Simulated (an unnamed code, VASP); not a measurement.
## In2TeS (In2STe monolayer) in two plane-wave programs

One calculation is typed for both programs; each brings its own data sets. How far apart do they land? The cell is taken from a series of runs on this material, whose earlier steps may have relaxed, scaled, displaced or heated it; both programs get it as it stands.

Program: the unnamed code. Level of theory: plane waves, with VASP 6.6.1 beside it; PBE with D3(BJ). Results are calculated unless marked as measured.

**1. The structure**

The cell holds 4 atoms: 1 Te, 2 In and 1 S. Cell: a = 4.099 Å, b = 4.099 Å, c = 23.375 Å, α = 90.0°, β = 90.0°, γ = 120.0°. Vacuum lies along c.

Structure file:

```cif
data_structure
_symmetry_space_group_name_H-M 'P 1'
_symmetry_Int_Tables_number 1
_cell_length_a 4.0988
_cell_length_b 4.0988
_cell_length_c 23.3746
_cell_angle_alpha 90.000
_cell_angle_beta 90.000
_cell_angle_gamma 120.000
_cell_volume 340.08
loop_
_atom_site_label
_atom_site_type_symbol
_atom_site_fract_x
_atom_site_fract_y
_atom_site_fract_z
_atom_site_occupancy
Te1 Te 0.33333 0.66667 0.38503 1
In2 In 0.00000 0.00000 0.45006 1
In3 In 0.00000 0.00000 0.56959 1
S4 S 0.33333 0.66667 0.61497 1
```

**2. The unnamed code: single point, PBE with D3(BJ)**

The unnamed code runs on its default PAW (the set named soft_2) files.

With cell and atoms fixed, the geometry can't cause a difference; cores, projectors, grids and the points listed under the comparison can.

Input file input.yaml:

```yaml
crystal:
  lattice:
    - [4.0987875492, 0.0, 0.0]
    - [-2.0493937746, 3.5496541423, 0.0]
    - [0.0, 0.0, 23.3745500049]
  atoms:
    - { symbol: Te, position: [0.3333333333, 0.6666666667, 0.3850341503] }
    - { symbol: In, position: [0.0, 0.0, 0.4500624259] }
    - { symbol: In, position: [0.0, 0.0, 0.569588572] }
    - { symbol: S, position: [0.3333333333, 0.6666666667, 0.6149658497] }
kpoints:
  mp_grid: { grid: [12, 12, 1] }
  band_path:
    path: [[0, 0, 0], [0.5, 0, 0], [0.33333333, 0.33333333, 0], [0, 0, 0]]
    npoints: 16
hamiltonian:
  xc: pbe
  dispersion: d3bj
scf:
  occupations: { method: fermi_dirac, width: 0.02585 }
  convergence: { dr2_threshold: 1.0e-10 }
efield:
  axis: 3
  dipole_correction: true
  ramp_position: 0.97
  ramp_width: 0.06
  amplitude: 0
output:
  dos: { projected: true, e_range: [-6, 5] }
  write_potential: true
  write_density: true
  volumetric_format: npy
  elf: true
```

On the command line:

```
$ dft run input.yaml --threads 2 --pin off --max-ram 3072MiB --backend cpu --events-out ev --progress --plain --runs-dir out
```

Numbers of over 12 decimals in the logs are rounded to 6 here.

The log of the run:

```text
Engine: dft, x86_64-unknown-linux-gnu
Pseudopotentials: kind: paw
Pseudopotential: Te, paw, valence charge 16, recommended cutoff 420 eV (normal), Te.paw
Pseudopotential: In, paw, valence charge 13, recommended cutoff 420 eV (normal), In.paw
Pseudopotential: S, paw, valence charge 6, recommended cutoff 420 eV (normal), S.paw
Functional definition: PBE
  parameter kappa = 0.804
  parameter beta = 0.066725
  exchange = pbe_x(kappa = kappa, mu = beta*pi^2/3)
  correlation = pbe_c(beta = beta)
Crystal: 4 atoms, lattice volume = 340.083 Å³
Basis set: ecut = 420 eV, 6583 PW (Γ)
Bands: 29, of which v1, the nominal top of the filled ones, is band 24 counted from 1 (23 counted from 0)
Symmetry: 6 space group operations
Space group: P3m1 (ITA 156), of the structure as read, at distance tolerance 7.0e-5 Å
k-points: 19 of 144 (time reversal used)
Non-local potential: Te, projectors of the file, l = 0: 2, l = 1: 2, l = 2: 2, l = 3: 2
Non-local potential: In, projectors of the file, l = 0: 2, l = 1: 2, l = 2: 2, l = 3: 2
Non-local potential: S, projectors of the file, l = 0: 2, l = 1: 2, l = 2: 2
PAW form: soft (Blöchl's): semilocal exchange-correlation on the pseudo side does not see the compensation charge
PAW one-centre angular grid: Te, 590 points (default); XC on 64 Gauss nodes
PAW one-centre angular grid: In, 590 points (default); XC on 64 Gauss nodes
PAW one-centre angular grid: S, 110 points (default); XC on 64 Gauss nodes
Initial density: superposition of atomic densities (neutral atoms: chi_scale 0, normalization atom), corrected by the library's trained network
Initial wavefunctions: pseudopotential atomic-orbital guess
Functional: x = pbe(κ = 0.804, μ = 0.219515), c = pbe(β = 0.066725)
SCF iter   1: F=—  HF=-19080.169669 eV  |F-HF|=—  |Δ(HF+E_count)|=         —  Δρ=9.16e-4  dr2=6.22e-3  ethr=1.77e-3  p=-0.037 e·Å  D=-1.95e-2 V/Å  ΔV_dip=0.45 eV  dr2_dipole=6.81e-4  V_vac-E_F(+/−)=5.08/4.62 eV  ⟨swp⟩=8.9  Hψ=3031  notcnv=0
efield: sawtooth ramp at fractional position 0.9700 (set: `efield.ramp_position`, or a place that a band, a saddle search or an elastic batch's reference lends), width 0.0600; the density the first Hamiltonian is built on has a dipole p = -0.037 e·Å; the dipole correction subtracts the counter field D = -1.95e-2 V/Å, which shifts the + side's vacuum level by +0.45 eV against the − side's; the planar-averaged density in the ramp window peaks in size at 3.4e-6 e/Å³
preconditioner: auto → Resta (q_TF=auto, 1.969 Å⁻¹)  ε∞=1.9  [insulator: Δε(μ)=0.889 eV  Ē_g=13.165 eV  σ=0.026 eV  W_gap=1.00  n_scr=56 (ndim 8)  ℏωp=12.4 eV  f_vac=0.619  D(μ)=0.00/eV (n_scr^D=0)  ε∞_Penn≈1.9  vacuum switching on, ρ_ref=1.3e-2 e/Å³]
SCF iter   2: F=—  HF=-19080.172209 eV  |F-HF|=—  |Δ(HF+E_count)|=   2.54e-3  Δρ=6.54e-4  dr2=1.16e-2  ethr=1.29e-5  p=-0.024 e·Å  D=-1.29e-2 V/Å  ΔV_dip=0.30 eV  dr2_dipole=4.55e-3  V_vac-E_F(+/−)=5.02/4.72 eV  ⟨swp⟩=2.9  Hψ=1272  notcnv=0  defer=18
SCF iter   3: F=—  HF=-19080.171230 eV  |F-HF|=—  |Δ(HF+E_count)|=   9.79e-4  Δρ=3.61e-4  dr2=3.03e-3  ethr=1.29e-5  p=-0.043 e·Å  D=-2.26e-2 V/Å  ΔV_dip=0.53 eV  dr2_dipole=8.80e-4  V_vac-E_F(+/−)=5.15/4.62 eV  ⟨swp⟩=2.4  Hψ=694  notcnv=0  defer=18
SCF iter   4: F=—  HF=-19080.171269 eV  |F-HF|=—  |Δ(HF+E_count)|=   3.86e-5  Δρ=1.68e-4  dr2=4.51e-4  ethr=6.30e-6  p=-0.040 e·Å  D=-2.14e-2 V/Å  ΔV_dip=0.50 eV  dr2_dipole=7.85e-5  V_vac-E_F(+/−)=5.13/4.63 eV  ⟨swp⟩=1.5  Hψ=580  notcnv=0  defer=18
SCF iter   5: F=—  HF=-19080.171349 eV  |F-HF|=—  |Δ(HF+E_count)|=   8.01e-5  Δρ=6.99e-5  dr2=4.24e-5  ethr=9.40e-7  p=-0.040 e·Å  D=-2.13e-2 V/Å  ΔV_dip=0.50 eV  dr2_dipole=7.52e-6  V_vac-E_F(+/−)=5.14/4.64 eV  ⟨swp⟩=2.1  Hψ=604  notcnv=0  defer=18
SCF iter   6: F=—  HF=-19080.171361 eV  |F-HF|=—  |Δ(HF+E_count)|=   1.26e-5  Δρ=2.61e-5  dr2=3.62e-6  ethr=8.84e-8  p=-0.040 e·Å  D=-2.13e-2 V/Å  ΔV_dip=0.50 eV  dr2_dipole=3.53e-8  V_vac-E_F(+/−)=5.14/4.64 eV  ⟨swp⟩=2.1  Hψ=644  notcnv=0  defer=18
SCF iter   7: F=—  HF=-19080.171383 eV  |F-HF|=—  |Δ(HF+E_count)|=   2.14e-5  Δρ=7.64e-6  dr2=3.12e-7  ethr=7.54e-9  p=-0.040 e·Å  D=-2.13e-2 V/Å  ΔV_dip=0.50 eV  dr2_dipole=4.11e-9  V_vac-E_F(+/−)=5.14/4.64 eV  ⟨swp⟩=2.0  Hψ=1006  notcnv=0  defer=18
SCF iter   8: F=—  HF=-19080.171383 eV  |F-HF|=—  |Δ(HF+E_count)|=   1.91e-7  Δρ=2.58e-6  dr2=2.33e-8  ethr=6.50e-10  p=-0.040 e·Å  D=-2.13e-2 V/Å  ΔV_dip=0.50 eV  dr2_dipole=3.74e-10  V_vac-E_F(+/−)=5.14/4.64 eV  ⟨swp⟩=2.8  Hψ=938  notcnv=0  defer=18
SCF iter   9: F=—  HF=-19080.171383 eV  |F-HF|=—  |Δ(HF+E_count)|=   4.34e-8  Δρ=5.17e-7  dr2=9.60e-10  ethr=4.86e-11  p=-0.040 e·Å  D=-2.13e-2 V/Å  ΔV_dip=0.50 eV  dr2_dipole=3.99e-11  V_vac-E_F(+/−)=5.14/4.64 eV  ⟨swp⟩=2.8  Hψ=1062  notcnv=0  defer=18
SCF iter  10: F=-19080.171383 eV  HF=-19080.171383 eV  |F-HF|=4.00e-11  |Δ(HF+E_count)|=   2.25e-9  Δρ=1.33e-7  dr2=6.69e-11  ethr=1.00e-12  p=-0.040 e·Å  D=-2.13e-2 V/Å  ΔV_dip=0.50 eV  dr2_dipole=1.45e-13  V_vac-E_F(+/−)=5.14/4.64 eV  ⟨swp⟩=6.7  Hψ=2038  notcnv=0
SCF 1 converged in 10 iterations: F = -19080.171383 eV  dr2 = 6.69e-11
  greatest PAW one-centre occupation: 0.998 electrons in one spin orbital (limit 2), on the Te atom at site 0 (counted from 0), in its partial waves of l = 2
NSCF: frozen V_eff on 49 k-points
efield: sawtooth ramp at fractional position 0.9700 (kept from the solve that this one continues, or follows in the run), width 0.0600; the density the first Hamiltonian is built on has a dipole p = -0.040 e·Å; the dipole correction subtracts the counter field D = -2.13e-2 V/Å, which shifts the + side's vacuum level by +0.50 eV against the − side's; the planar-averaged density in the ramp window peaks in size at 2.3e-6 e/Å³
WARN: The output density's exchange-correlation potential varies sharply where the density is thin. Do not read a vacuum level from v_tot or v_xc, or from such a field of the output density. On a cell that repeats whose density bears no net charge and no dipole along the vacuum's axis use v_es (v_loc + v_h of the components); under efield.dipole_correction with no amplitude use v_es + v_field, which holds any externa [...]
SCF converged after 10 iterations
Free energy (F): -19080.171383 eV
Harris-Foulkes:  -19080.171383 eV  (|F-HF|=4.00e-11)
Internal energy: -19080.171383 eV  (E = F + TS)
E sigma→0 (E₀):  -19080.171383 eV
Fermi energy:    -0.539959 eV
Dipole field:    D = -0.021339 V/Å  (p = -0.040104 e·Å, saw-weighted, corrected)
Work function:   Φ+ = 5.1398 eV   Φ− = 4.6410 eV
Levels:          The Fermi level and band energies are counted from a zero that moves with the ramp; work functions are not
--- Per-component energies (eV) ---
  E_band       = -780.116698
  E_kinetic    = 771.391600
  E_local      = -30619.221434  (includes V_loc(G=0)·N_el)
  E_nonlocal   = 452.882135
  E_hartree    = 14998.062500
  E_xc         = -650.804798
  E_vxc        = -388.467723  (∫ρ·V_xc dr)
  E_paw        = -13572.931313  (= ΣΔE_a)
  E_vpaw       = -992.381049  (= ΣTr[D̂ρ^β])
  E_aug_tail   = -0.000119  (compensation charges beyond the density's cutoff)
  E_efield     = 0.000428  (sawtooth field / dipole correction)
  E_vefield    = -0.445149  (∫n·V_field dr)
  E_ewald      = 9541.353730
  E_disp       = -0.904113  (pairwise vdW)
  E_smearing   = -0.000000  (= −TS)
  E_closure    = 0.000000  (closes the sum)
  Σ components = -19080.171383   (vs F -19080.171383, Δ=0.00e0)
--- Band table (eV; the first three rows and the last of 19) ---
  k-point 0: bands = [... 20 lower, -2.7634, -1.6528, -0.9790, -0.9790, -0.1198, 1.7990, 3.2008, 3.2008, ... 1 higher]
  k-point 1: bands = [... 20 lower, -2.8292, -1.6268, -1.4785, -1.0918, 0.1844, 2.1575, 2.8681, 3.2882, ... 1 higher]
  k-point 2: bands = [... 20 lower, -2.9998, -2.4504, -1.5418, -1.3681, 0.6992, 1.9551, 2.9520, 3.4658, ... 1 higher]
  k-point 18: bands = [... 20 lower, -4.0492, -3.2266, -2.6251, -2.6163, 0.9613, 1.3564, 2.5988, 3.4436, ... 1 higher]
```

Run time: 5.7 s. Hardware: 2 threads of AMD EPYC 9R45 (Zen 5), shared host; peak memory 0.74 GiB.

**3. VASP: single point, PBE with D3(BJ)**

The same cell, functional, mesh and smearing now go to VASP, with its own data sets.

Lines of VASP's logs that name or quote its potential files are left out.

Input file INCAR:

```
SYSTEM = In2TeS
PREC = Accurate
ENCUT = 400
EDIFF = 1E-06
NELM = 120
ISMEAR = -1
SIGMA = 0.02585
LREAL = .FALSE.
ALGO = Normal
GGA = PE
IVDW = 12
NBANDS = 25
LORBIT = 11
LWAVE = .FALSE.
LCHARG = .FALSE.
ISIF = 2
LDIPOL = .TRUE.
IDIPOL = 3
DIPOL = 0.5 0.5 0.505
LVHAR = .TRUE.
LASPH = .TRUE.
GGA_COMPAT = .FALSE.
EFERMI = MIDGAP
NELMDL = -8
```

Input file POSCAR:

```
In2TeS
1.0
    4.0987875492      0.0000000000      0.0000000000
   -2.0493937746      3.5496541423      0.0000000000
    0.0000000000      0.0000000000     23.3745500049
Te In S
1 2 1
Direct
    0.3333333333      0.6666666667      0.3850341503
    1.0000000000      0.0000000000      0.4500624259
    1.0000000000      0.0000000000      0.5695885720
    0.3333333333      0.6666666667      0.6149658497
```

Input file KPOINTS:

```
Automatic mesh
0
Gamma
12 12 1
0 0 0
```

PAW data sets: Te, In_d and S (PBE family, release 64).

On the command line:

```
$ mpirun -np 1 vasp_std
```

The log of the run:

```text
[banner, memory and clock lines left out]
running    1 mpi-ranks, on    1 nodes
 distrk:  each k-point on    1 cores,    1 groups
 distr:  one band on    1 cores,    1 groups

 POSCAR found type information on POSCAR TeInS
 POSCAR found :  3 types and       4 ions
 LDA part: xc-table for (Slater+PW92), standard interpolation
 POSCAR, INCAR and KPOINTS ok, starting setup
 FFT: planning ... GRIDC
 FFT: planning ... GRID_SOFT
 FFT: planning ... GRID
 WAVECAR not read
 entering main loop
       N       E                     dE             d eps       ncg     rms          rms(c)
DAV:   1     0.282814893863E+03    0.28281E+03   -0.14022E+04  1030   0.104E+03
DAV:   2     0.155596515704E+02   -0.26726E+03   -0.26283E+03  1112   0.287E+02
DAV:   3    -0.136493067242E+02   -0.29209E+02   -0.28899E+02  1323   0.121E+02
DAV:   4    -0.144615285516E+02   -0.81222E+00   -0.81085E+00  1167   0.251E+01
DAV:   5    -0.144929104170E+02   -0.31382E-01   -0.31379E-01  1467   0.410E+00
DAV:   6    -0.144939440058E+02   -0.10336E-02   -0.10336E-02  1371   0.673E-01
DAV:   7    -0.144939667136E+02   -0.22708E-04   -0.22708E-04  1475   0.101E-01
DAV:   8    -0.144939675203E+02   -0.80674E-06   -0.80684E-06  1388   0.189E-02    0.835E+00
DAV:   9    -0.139396174463E+02    0.55435E+00   -0.13129E+00  1434   0.155E+01    0.548E+00
DAV:  10    -0.139348891908E+02    0.47283E-02   -0.78266E-01  1648   0.117E+01    0.152E+00
DAV:  11    -0.139293115692E+02    0.55776E-02   -0.14855E-01  1311   0.350E+00    0.810E-01
DAV:  12    -0.139293897718E+02   -0.78203E-04   -0.12098E-02  1507   0.974E-01    0.489E-01
DAV:  13    -0.139294865963E+02   -0.96824E-04   -0.28886E-03  1244   0.434E-01    0.144E-01
DAV:  14    -0.139295961817E+02   -0.10959E-03   -0.51750E-04  1410   0.159E-01    0.666E-02
[...]
DAV:  20    -0.139297904408E+02   -0.36078E-04   -0.46343E-06   909   0.773E-03    0.492E-03
DAV:  21    -0.139298197754E+02   -0.29335E-04   -0.24066E-06   844   0.675E-03    0.245E-03
DAV:  22    -0.139298224751E+02   -0.26997E-05   -0.13477E-07   908   0.648E-03    0.195E-03
DAV:  23    -0.139298289849E+02   -0.65098E-05   -0.78213E-08   769   0.190E-03    0.771E-04
DAV:  24    -0.139298364932E+02   -0.75083E-05   -0.45932E-07   786   0.276E-03    0.144E-03
DAV:  25    -0.139298387852E+02   -0.22921E-05   -0.55632E-08   809   0.113E-03    0.690E-04
DAV:  26    -0.139298407743E+02   -0.19891E-05   -0.64527E-08   722   0.129E-03    0.556E-04
DAV:  27    -0.139298412497E+02   -0.47537E-06   -0.10601E-08   719   0.570E-04
   1 F= -.14833831E+02 E0= -.14833831E+02  d E =-.123393E-08
```

OUTCAR, selected parts (step 3):

```text
ion  position               nearest neighbor table
   1  0.333  0.667  0.385-   2 2.81   2 2.81   2 2.81
   2  0.000  0.000  0.450-   3 2.79   1 2.81   1 2.81   1 2.81
   3  0.000  0.000  0.570-   4 2.59   4 2.59   4 2.59   2 2.79
   4  0.333  0.667  0.615-   3 2.59   3 2.59   3 2.59

  LATTYP: Found a hexagonal cell.
 ALAT       =     4.0987875492
 C/A-ratio  =     5.7027961865

 Subroutine GETGRP returns: Found  6 space group operations
 (whereof  6 operations were pure point group operations)

The static configuration has the point symmetry C_3v.

 Found     19 irreducible k-points:

   k-points           NKPTS =     19   k-points in BZ     NKDIM =     19   number of bands    NBANDS=     25

   dimension x,y,z NGX =    28 NGY =   28 NGZ =  160
   dimension x,y,z NGXF=    56 NGYF=   56 NGZF=  320

   ENCUT  =  400.0 eV  29.40 Ry    5.42 a.u.   6.68  6.68 38.12*2*pi/ulx,y,z

   NELECT =      38.0000    total number of electrons

 k-points in reciprocal lattice and weights: Automatic mesh
   0.00000000  0.00000000  0.00000000       0.007
   0.08333333 -0.00000000  0.00000000       0.042
   0.16666667 -0.00000000  0.00000000       0.042
   0.25000000 -0.00000000  0.00000000       0.042
   0.33333333 -0.00000000  0.00000000       0.042
   0.41666667  0.00000000  0.00000000       0.042
   0.50000000 -0.00000000  0.00000000       0.021
   0.08333333  0.08333333  0.00000000       0.042
   0.16666667  0.08333333  0.00000000       0.083
[...]
0.33333333  0.25000000  0.00000000       0.083
   0.33333333  0.33333333  0.00000000       0.014

 dipolmoment           0.000000      0.000000      0.038180 electrons x Angstroem

 average (electrostatic) potential at core
       1 -95.5197       2-102.7021       3-102.9672       4 -93.0749

 E-fermi :  -1.3107

 k-point     1 :       0.0000    0.0000    0.0000
  band No.  band energies     occupation
    ...
     15      -3.5364      2.00000
     16      -3.5364      2.00000
     17      -2.4207      2.00000
     18      -1.7474      2.00000
     19      -1.7474      2.00000
     20      -0.8941      0.00000
     21       1.0176      0.00000
     22       2.4317      0.00000
     23       2.4317      0.00000
     24       2.9097      0.00000
    ...

 k-point     2 :       0.0833   -0.0000    0.0000
  band No.  band energies     occupation
    ...
     15      -3.8240      2.00000
     16      -3.6022      2.00000
     17      -2.3965      2.00000
     18      -2.2476      2.00000
     19      -1.8605      2.00000
     20      -0.5887      0.00000
     21       1.3784      0.00000
     22       2.0994      0.00000
     23       2.5199      0.00000
     24       2.9804      0.00000
    ...

 k-point     3 :       0.1667   -0.0000    0.0000
  band No.  band energies     occupation
    ...
     15      -4.2647      2.00000
     16      -3.7727      2.00000
     17      -3.2239      2.00000
     18      -2.3086      2.00000
     19      -2.1375      2.00000
     20      -0.0727      0.00000
     21       1.1825      0.00000
     22       2.1792      0.00000
     23       2.6989      0.00000
     24       2.8009      0.00000
    ...

 Edisp (eV)   -0.90399

  Total      -0.04070    -0.04070    -0.01118     0.00000     0.00000     0.00000
  in kB      -0.19175    -0.19175    -0.05268     0.00000     0.00000     0.00000
  external pressure =       -0.15 kB  Pullay stress =        0.00 kB

  energy-cutoff  :      400.00
  volume of cell :      340.08
      direct lattice vectors                 reciprocal lattice vectors
     4.098787549  0.000000000  0.000000000     0.243974587  0.140858794  0.000000000
    -2.049393775  3.549654142  0.000000000     0.000000000  0.281717587  0.000000000
     0.000000000  0.000000000 23.374550005     0.000000000  0.000000000  0.042781572

 POSITION                                       TOTAL-FORCE (eV/Angst)
 -----------------------------------------------------------------------------------
     -0.00000      2.36644      9.00000        -0.000000      0.000000     -0.015065
      0.00000      0.00000     10.52001        -0.000000     -0.000000      0.013464
      0.00000      0.00000     13.31388         0.000000      0.000000     -0.007799
     -0.00000      2.36644     14.37455         0.000000     -0.000000      0.009400
 -----------------------------------------------------------------------------------
    total drift:                                0.000000     -0.000000      0.001058

  FREE ENERGIE OF THE ION-ELECTRON SYSTEM (eV)
  ---------------------------------------------------
  free  energy   TOTEN  =       -14.8338310092 eV

  energy  without entropy=      -14.8338310080  energy(sigma->0) =      -14.83383101

 vacuum level on the upper side and lower side of the slab         3.813         3.338

 total charge
# of ion       s       p       d       tot
------------------------------------------
    1        1.384   2.012   0.025   3.421
    2        0.880   0.686   9.869  11.436
    3        0.842   0.608   9.889  11.339
    4        1.347   2.332   0.000   3.680
--------------------------------------------------
tot          4.454   5.639  19.783  29.876

[... 3 further parts left out ...]
```

**4. Comparison**

Known differences besides the potentials themselves: the data sets hold 48 valence electrons in the unnamed code (on its default PAW (the set named soft_2) files) and 38 in VASP; the cutoff is 420 eV in the unnamed code and 400 eV in VASP. Total energies have different zeros and are not compared.

Both answers:

| quantity | unnamed code | VASP | difference |
| --- | --- | --- | --- |
| gap on the k mesh (eV) | 0.859 | 0.853 | +0.006 |

A gap on the mesh is an upper bound, since the band edges may lie between its points. Where the cell holds vacuum, a pressure given here is an average over it and none of the material.

**5. Results**

- difference in gap on the k mesh (single point, PBE with D3(BJ)): 0.0059 eV

**Reading.** The difference in gap on the k mesh is 0.0059 eV (single point, PBE with D3(BJ)), within the 0.08 eV picked in this series as the mark of a large difference. The data sets hold unlike numbers of valence electrons (48 in the unnamed code and 38 in VASP), so part of the differences may come from the potentials. How closely two codes agree says nothing of how well the functional describes the real material.

[Lines on the potential files, build, host, timing and source positions are cut from VASP's logs without a mark.]

[Logs are printed without paths, hosts, clocks, repeated set-up lines and the standing remarks that a program may print on its own settings, such as how far it seeks lower states.]

[Hosts, paths, dates, database ids (printed as entryN), source tags and the programs' standing remarks are cut or masked in the printed files.]

[VASP runs that did not converge can be left out without a line of their own.]
